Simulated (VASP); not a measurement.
The system is ZrBr3.

```xyz
4
Lattice="5.4263 0.0000 0.0000 0.0000 5.4263 0.0000 0.0000 0.0000 5.4263" Properties=species:S:1:pos:R:3 pbc="T T T"
Zr    0.0000    0.0000    0.0000
Br    0.0000    2.7132    2.7132
Br    2.7132    0.0000    2.7132
Br    2.7132    2.7132    0.0000
```

The cell was built by a generator and needn't be a form met in nature.

| Property | Result |
| --- | --- |
| Program | VASP 6.6.1 |
| Task | relaxation of cell and atoms |
| Functional | PBE |
| Potentials or basis | VASP PAW PBE potentials, release 64 (Zr_sv, Br) |
| Cutoff | 520 eV |
| k mesh | 3 × 3 × 3 |
| Occupations | gaussian, width 0.15 eV |
| Spin | no spin polarisation |

At the start: pressure -8.1 GPa; volume 39.94 Å³/atom.

Question: How do energy, volume and symmetry change on relaxing?

Answer: Over 5 steps the energy falls by 660.6 meV/atom and the volume is 24.19 Å³/atom (-39.4 %); space group Pm-3m (No. 221, to 0.05 Å).

The path:
```tsv
step	energy change (eV)	largest force (eV/Å)	pressure (GPa)	volume (Å³)
1	0.0000	0.0000	-8.13	159.78
2	-2.1234	0.0000	-6.68	117.35
3	-2.6293	0.0000	-1.46	99.48
4	-2.6407	0.0000	0.57	95.69
5	-2.6425	0.0000	0.05	96.76
```

Final structure:
```
Zr Br
1.0
     4.59091    0.00000    0.00000
     0.00000    4.59091    0.00000
     0.00000    0.00000    4.59091
Zr Br
1 3
Direct
  0.00000 0.00000 0.00000
  0.00000 0.50000 0.50000
  0.50000 0.00000 0.50000
  0.50000 0.50000 0.00000
```

Caveat: the k mesh is coarse (spacing up to 0.39 Å⁻¹), so the values aren't converged; the volume moved by over 15 % at a fixed basis, so the end points are rough; an odd number of electrons without spin polarisation forces a metal; a magnetic or distorted state may lie lower.

The PBE cell relaxation behind this (4 atoms in its input) needed 73 s of wall time on one MPI rank of Intel Xeon Platinum 8259CL (Skylake/Cascade Lake). Command: `mpirun -np 1 vasp_std > vasp.out`. The host was shared with other jobs.
